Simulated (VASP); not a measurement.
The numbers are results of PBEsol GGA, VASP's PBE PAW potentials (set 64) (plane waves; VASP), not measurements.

VASP ran on this input.

**INCAR**
```
# general
SYSTEM =KCl
PREC   =Accurate
ENCUT  =500   # plane-wave cut-off (eV)
LREAL  =.False.   # projection in real space or not
LASPH  =.True.

# electronic loop
EDIFF  =1E-6
NELM   =100
ALGO   =Normal   # blocked Davidson

# smearing
ISMEAR =0   # Gaussian
SIGMA  =0.05   # width (eV)

# functional
GGA    =PS

# ions
IBRION =2   # conjugate gradients
NSW    =40
ISIF   =3
EDIFFG =-0.02   # ionic stop
PSTRESS=100   # kbar

# output
LWAVE  =.False.
LCHARG =.False.
```

### POSCAR
```
KCl
1
   -0.0000000000     2.8529922595     2.8529922595
    2.8529922595    -0.0000000000     2.8529922595
    2.8529922595     2.8529922595     0.0000000000
K Cl
1 1
Direct
  0.0000000000   0.0000000000   0.0000000000
  0.5000000000   0.5000000000   0.5000000000
```

### KPOINTS
```
Automatic
0
G
 8 8 8
0 0 0
```

POTCAR, in this order: K_sv Cl (PBE.64 set). Program: vasp_std.

The run wrote:

OSZICAR:
```
       N       E                     dE             d eps       ncg     rms          rms(c)
DAV:   1     0.110692518729E+03    0.11069E+03   -0.75552E+03   696   0.121E+03
DAV:   2    -0.144985490754E+01   -0.11214E+03   -0.10203E+03   892   0.287E+02
DAV:   3    -0.673289628199E+01   -0.52830E+01   -0.52590E+01   916   0.589E+01
DAV:   4    -0.689284402224E+01   -0.15995E+00   -0.15981E+00  1156   0.974E+00
DAV:   5    -0.689419574242E+01   -0.13517E-02   -0.13516E-02   896   0.915E-01    0.604E+00
DAV:   6    -0.667772537056E+01    0.21647E+00   -0.41283E-01   836   0.442E+00    0.465E+00
DAV:   7    -0.666604314104E+01    0.11682E-01   -0.12682E-01   928   0.248E+00    0.228E+00
DAV:   8    -0.667162147198E+01   -0.55783E-02   -0.16162E-02   888   0.126E+00    0.268E-01
DAV:   9    -0.667167733938E+01   -0.55867E-04   -0.45966E-04   956   0.172E-01    0.104E-01
DAV:  10    -0.667198843932E+01   -0.31110E-03   -0.40364E-04   828   0.149E-01    0.419E-02
DAV:  11    -0.667198742601E+01    0.10133E-05   -0.16246E-05   900   0.372E-02    0.555E-03
DAV:  12    -0.667198880568E+01   -0.13797E-05   -0.28433E-06   860   0.140E-02    0.340E-03
DAV:  13    -0.667198878247E+01    0.23210E-07   -0.43156E-07   616   0.623E-03
   1 F= -.37731692E+01 E0= -.37731692E+01  d E =-.377317E+01
```

OUTCAR:
```
------------------------ aborting loop because EDIFF is reached ----------------------------------------
  FORCE on cell =-STRESS in cart. coord.  units (eV):
  Direction    XX          YY          ZZ          XY          YZ          ZX
  --------------------------------------------------------------------------------------
  Total        2.8979926      2.8979926      2.8979926      0.0000000      0.0000000      0.0000000
  in kB       99.9714712     99.9714712     99.9714712      0.0000000      0.0000000      0.0000000
  external PRESSURE =      -0.0285288 kB  Pullay stress =     100.0000000 kB
  volume of cell :       46.44
      direct lattice vectors                 reciprocal lattice vectors
     0.000000000  2.852992260  2.852992260    -0.175254594  0.175254594  0.175254594
     2.852992260  0.000000000  2.852992260     0.175254594 -0.175254594  0.175254594
     2.852992260  2.852992260  0.000000000     0.175254594  0.175254594 -0.175254594
  FREE ENERGIE OF THE ION-ELECTRON SYSTEM (eV)
  ---------------------------------------------------
  free  energy   TOTEN  =        -6.6719887825 eV

  energy  without entropy=       -6.6719887825  energy(sigma->0) =       -6.67198878
  enthalpy is  TOTEN    =        -3.7731691539 eV   P V=        2.8988196286

 reached required accuracy - stopping structural energy minimisation
```
(Selected blocks of OUTCAR.)

OUTCAR:
```
 val. band max:       -0.4379686073   @ k =   0.0000   0.0000   0.0000

 cond. band min:       5.4278824327   @ k =   0.5000   0.5000   0.0000


 Fermi energy:        -0.1803546718

 k-point     1 :       0.0000    0.0000    0.0000
  band No.  band energies     occupation
      1     -26.9276      2.00000
      2     -12.9708      2.00000
      3     -10.4481      2.00000
      4     -10.4481      2.00000
      5     -10.4481      2.00000
      6      -0.4380      2.00000
      7      -0.4380      2.00000
      8      -0.4380      2.00000
      9       5.7112      0.00000
     10       7.7711      0.00000
     11       7.7711      0.00000
     12       7.7711      0.00000

 k-point     2 :       0.1250    0.0000    0.0000
  band No.  band energies     occupation
      1     -26.9203      2.00000
      2     -13.0403      2.00000
      3     -10.4506      2.00000
      4     -10.4506      2.00000
      5     -10.3628      2.00000
      6      -0.7573      2.00000
      7      -0.5493      2.00000
      8      -0.5493      2.00000
      9       6.2040      0.00000
     10       7.6825      0.00000
     11       8.0361      0.00000
     12       8.0361      0.00000

 k-point     3 :       0.2500    0.0000    0.0000
  band No.  band energies     occupation
      1     -26.9027      2.00000
      2     -13.1939      2.00000
      3     -10.4566      2.00000
      4     -10.4566      2.00000
      5     -10.1689      2.00000
      6      -1.4118      2.00000
      7      -0.7998      2.00000
      8      -0.7998      2.00000
      9       7.0820      0.00000
     10       7.9424      0.00000
     11       8.7904      0.00000
     12       8.7904      0.00000

 k-point     4 :       0.3750    0.0000    0.0000
  band No.  band energies     occupation
      1     -26.8849      2.00000
      2     -13.3320      2.00000
      3     -10.4625      2.00000
      4     -10.4625      2.00000
      5      -9.9867      2.00000
      6      -1.9661      2.00000
...
```

The compound is KCl, held in the rock salt structure, which isn't its stable phase at this pressure: compressed KCl takes the CsCl structure. It was relaxed first under an external pressure of 10 GPa.
